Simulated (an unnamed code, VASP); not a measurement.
**One calculation of MgGeSe2, two programs**

The input INCAR:

```
SYSTEM = MgGeSe2
ALGO = Normal
EDIFF = 1E-6
EDIFFG = -0.04
ENCUT = 600
GGA = PE
IBRION = 2
ISIF = 3
ISMEAR = 0
LASPH = .True.
LCHARG = .False.
LREAL = .False.
LWAVE = .False.
NELM = 100
NSW = 90
PREC = Accurate
SIGMA = 0.1
```

File KPOINTS:

```
k-points
0
Gamma
  4 4 6
  0 0 0
```

POSCAR

```
MgGeSe2
1.0
    5.1739657600      0.0000000000      0.0000000000
    0.0000000000      5.1739657600      0.0000000000
    0.0000000000      0.0000000000      2.8391392300
Mg Ge Se
1 1 2
Direct
    0.5000000000      0.5000000000      0.5000000000
    0.0000000000      0.0000000000      0.0000000000
    0.5000000000      0.0000000000      0.0000000000
    0.0000000000      0.5000000000      0.0000000000
```

Input for the unnamed code:

```yaml
crystal:
  lattice:
    - [5.17396576, 0.0, 0.0]
    - [0.0, 5.17396576, 0.0]
    - [0.0, 0.0, 2.83913923]
  atoms:
    - { symbol: Mg, position: [0.5, 0.5, 0.5] }
    - { symbol: Ge, position: [0.0, 0.0, 0.0] }
    - { symbol: Se, position: [0.5, 0.0, 0.0] }
    - { symbol: Se, position: [0.0, 0.5, 0.0] }
basis:
  ecutwfc: 420
kpoints:
  mp_grid: { grid: [4, 4, 6] }
hamiltonian:
  xc: pbe
scf:
  occupations: { method: gaussian, width: 0.1 }
  lower_state_search: "off"
output:
  forces: true
  stress: true
  eigenvalues: true
relax:
  adjacent_minimum: "off"
  f_tol: 0.04
  max_steps: 70
  cell: { stress_tol: 0.4 }
```

Alike in both runs: task relaxation of cell and atoms; functional PBE; k mesh 4 × 4 × 6; occupations gaussian, width 0.1 eV; no spin polarisation.

|  | VASP | unnamed code |
| --- | --- | --- |
| version | VASP 6.6.1 | unnamed code |
| potentials or method | VASP PAW PBE potentials, release 64 (Mg, Ge_d, Se) | scalar-relativistic, plane waves, PAW |
| plane-wave cutoff (eV) | 600 | 420 |
| valence electrons in the cell | 28 | 56 |

```csv
,VASP,unnamed code,unnamed code less VASP
"gap on the k mesh at the Fermi level, each at its own relaxed structure (eV)",none,none,-
relaxed volume (Å³/atom),21.79,21.78,-0.014
relaxed cell length with the largest relative difference (Å),3.116,3.109,-0.0066
energy change over the relaxation (meV/atom),-106,-106,-0.4
```

A gap of «none» marks a metal or a gap that the smearing closes. The two sets of potentials don't hold the same shells in valence.

Caveats: the k mesh is coarse (spacing up to 0.37 Å⁻¹), so the values aren't converged.

Cost of the runs:

|  | unnamed code | VASP |
| --- | --- | --- |
| wall time | 15 s | not given |
| run on | 1 thread | 1 core |
| processor | Intel Xeon 6975P-C (Granite Rapids) | Intel Xeon 6975P-C (Granite Rapids) |
| launch command | `dft run input.yaml --threads 1 --pin off --max-ram 2048MiB --backend cpu --events-out ev --progress --plain --runs-dir out` | `mpirun -np 1 vasp_std > vasp.out` |

Each time is that of a single run on a host shared with other jobs, which can slow it. The unnamed code's time covers its whole relaxation, of 7 steps. The unnamed code was a development build. These times show the scale of the cost.
